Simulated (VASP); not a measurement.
VASP runs on Ni3Sn4 (space group C2/m) share one base input (PBEsol GGA, plane waves, VASP's PBE PAW potentials (set 64)) and change the settings named in each case.

File KPOINTS:
```
kpoints
0
G
  4 4 3
```

INCAR:
```
SYSTEM = Ni3Sn4
PREC = Accurate
ENCUT = 300
EDIFF = 1E-6
NELM = 100
ALGO = Normal
LREAL = .FALSE.
LASPH = .TRUE.
ISMEAR = -1
SIGMA = 0.1
GGA = PS
LMAXMIX = 4
LWAVE = .FALSE.
LCHARG = .FALSE.
ISIF = 2
```

**POSCAR**
```
Ni3Sn4
1.0
  6.1050750000  -2.0272850000   0.0000000000
  6.1050750000   2.0272850000   0.0000000000
 -1.3474860000   0.0000000000   5.0181640000
Ni Sn
3 4
direct
  0.0000000000   0.0000000000   0.0000000000
  0.7841600000   0.7841600000   0.6635600000
  0.2158400000   0.2158400000   0.3364400000
  0.5726500000   0.5726500000   0.3135700000
  0.4273500000   0.4273500000   0.6864300000
  0.8278800000   0.8278800000   0.1874400000
  0.1721200000   0.1721200000   0.8125600000
```

POTCAR, in this order: Ni Sn_d (PBE.64 set). Program: vasp_std.

```json
[
 {"change": "base run", "E(σ→0) (eV/atom)": "-5.3463", "pressure (GPa)": "-2.11", "largest force (eV/Å)": "0.109", "−TS (eV)": "-0.0948"},
 {"change": "GGA removed, POTCAR Ni Sn_d (LDA.64 set)", "E(σ→0) (eV/atom)": "-5.6733", "pressure (GPa)": "-5.41", "largest force (eV/Å)": "0.184", "−TS (eV)": "-0.0959"},
 {"change": "GGA_COMPAT = .FALSE., LNONCOLLINEAR = .TRUE., LSORBIT = .TRUE., MAGMOM = 0.0 0.0 0.0 0.0 0.0 0.0 0.0 0.0 0.0 0.0 0.0 0.0 0.0 0.0 0.0 0.0 0.0 0.0 0.0 0.0 0.0, program vasp_ncl", "E(σ→0) (eV/atom)": "-5.3796", "pressure (GPa)": "-2.32", "largest force (eV/Å)": "0.105", "−TS (eV)": "-0.0938"},
 {"change": "KPOINTS 3×3×3 Γ-centred mesh", "E(σ→0) (eV/atom)": "-5.3402", "pressure (GPa)": "-2.22", "largest force (eV/Å)": "0.169", "−TS (eV)": "-0.1246"}
]
```
 Energies of different potentials or functionals have different zeros.  Unless said otherwise, spin-orbit coupling is left out, though it shifts the bands of the heavy elements here. At 300 eV the pressure can carry a Pulay error.

Left out are runs that ran out of time, are held back, or changed the cell or the kind of run, fixed moments of cells without a moment, rows past the twelfth, gaps on odd meshes, pressures of charged cells and columns that move by less than the noise.

The structure comes from a computed database's Ni3Sn4 entry; how it stands against other phases isn't given here. The cell was not relaxed at this level, forces remain on its atoms.
